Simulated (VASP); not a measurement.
## LaYN₂ (distorted ordered alloy on wurtzite lattice): one PBE single-point calculation in two programs

```
CELL_PARAMETERS angstrom
4.11270 0.04140 -0.03220
-2.02050 3.50050 0.05770
-0.04400 0.06570 5.48770
ATOMIC_POSITIONS crystal
Y 0.29910 0.64240 0.94900
La 0.65480 0.32570 0.50260
N 0.27940 0.66210 0.38520
N 0.76450 0.36700 0.90620
```

The two codes use different PAW datasets and cutoffs. VASP's cell holds 32 valence electrons and the unnamed code's 32. The unnamed code's stress includes a Pulay correction; VASP's doesn't.

Cutoffs: 520 eV in VASP, 420 eV in the unnamed code. k meshes: 6×6×4 and 6×6×4.

```json
{"": "gap between bands v and c on the k mesh", "VASP": "1.17 eV", "unnamed code": "1.17 eV"}
{"": "least direct gap on the k mesh", "VASP": "1.32 eV", "unnamed code": "1.31 eV"}
{"": "pressure", "VASP": "6.5 GPa", "unnamed code": "6.6 GPa"}
{"": "largest force", "VASP": "5.56 eV/Å", "unnamed code": "5.50 eV/Å"}
```

Forces (eV/Å), VASP:

| atom | Fx | Fy | Fz |
| --- | --- | --- | --- |
| Y | 4.000 | 2.388 | 3.028 |
| La | -0.719 | 0.040 | -3.934 |
| N | 0.869 | -0.060 | 0.446 |
| N | -4.150 | -2.368 | 0.460 |

unnamed code:

```
atom      Fx      Fy      Fz
   Y   3.953   2.359   3.018
  La  -0.721   0.040  -3.934
   N   0.866  -0.061   0.440
   N  -4.098  -2.337   0.476
```

The PBE single point behind this (4 atoms in its input) needed 3 min (wall time) on one MPI rank of Intel Xeon Platinum 8488C. Launch command: `mpirun -np 1 vasp_std`. The host was shared with other jobs.
